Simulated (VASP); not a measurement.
Computed with LDA (Ceperley-Alder, Perdew-Zunger), VASP's LDA PAW potentials (set 64) (plane waves; VASP).

VASP ran on this input.

File POSCAR:
```
CsI
1.0
  3.8434422551   0.0000000000   0.0000000000
  0.0000000000   3.8434422551   0.0000000000
  0.0000000000   0.0000000000   3.8434422551
Cs I
1 1
Cartesian
  0.0000000000   0.0000000000   0.0000000000
  1.9217211275   1.9217211275   1.9217211275
```

### INCAR
```
LREAL = F
ENCUT = 500
LCHARG = F
PSTRESS = 200
LWAVE = F
IBRION = 2
ALGO = Normal
SIGMA = 0.05   # width (eV)
EDIFF = 1E-6   # SCF stop (eV)
LASPH = T
NSW = 40   # most ionic steps
PREC = Accurate
ISIF = 3   # ions, shape and volume
ISMEAR = 0
EDIFFG = -0.02   # ionic stop
LMAXMIX = 4
SYSTEM = CsI
NELM = 100
```

**KPOINTS**
```
Automatic mesh
0
Gamma
7 7 7
0 0 0
```

POTCAR, in this order: Cs_sv I (LDA.64 set). Program: vasp_std.

Unless said otherwise, spin-orbit coupling is left out, though it shifts the bands of the heavy elements here.

Task: Estimate the energy per atom (σ→0, without the pressure-volume term), band gap (on the k-mesh).

Result: 
| Item | Value |
|---|---|
| energy per atom (σ→0) | -2.497 eV/atom |
| band gap (on the k-mesh) | 2.18 eV |

OSZICAR:
```
...
DAV:   8    -0.499340709076E+01    0.67474E-03   -0.13922E-02   528   0.863E-01    0.226E-01
DAV:   9    -0.499340612874E+01    0.96202E-06   -0.55214E-04   608   0.182E-01    0.173E-01
DAV:  10    -0.499335104076E+01    0.55088E-04   -0.33559E-04   544   0.114E-01    0.108E-01
DAV:  11    -0.499333936748E+01    0.11673E-04   -0.34982E-05   572   0.475E-02    0.269E-02
DAV:  12    -0.499333836115E+01    0.10063E-05   -0.15770E-06   428   0.868E-03    0.211E-02
DAV:  13    -0.499333702698E+01    0.13342E-05   -0.47814E-06   536   0.134E-02    0.297E-03
DAV:  14    -0.499333703780E+01   -0.10817E-07   -0.25349E-07   304   0.377E-03
   1 F= 0.20939577E+01 E0= 0.20939577E+01  d E =0.209396E+01
```

The compound is CsI in the CsCl type structure. It was relaxed first under an external pressure of 20 GPa. With PSTRESS set, F and E0 on the last line of OSZICAR include the pressure-volume term, so they are enthalpies of the cell.
